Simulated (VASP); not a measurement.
Input:

```xyz
2
Lattice="0.0000 2.2986 2.2986 2.2986 0.0000 2.2986 2.2986 2.2986 0.0000" Properties=species:S:1:pos:R:3 pbc="T T T"
Zr     0.0000     0.0000     0.0000
N      2.2986     2.2986     2.2986
```

Calculation: PBE GGA, VASP's PBE PAW potentials (set 64) (plane waves; VASP 6.6.1). Numerical set-up: 520 eV cut-off, 14×14×14 Γ-centred mesh, first-order Methfessel-Paxton smearing of 0.10 eV, potentials Zr_sv N.

Question: Give the energy at these volumes per atom, relative to the lowest: 11.40, 11.77, 12.13, 12.50, 12.86 Å³.

Answer: 39.1, 9.6, 0.0, 7.5, 29.5 meV/atom. A third-order Birch-Murnaghan fit gives B0 = 249 GPa and B0′ = 4.3.

The compound is ZrN in the rock salt structure. It was relaxed first.
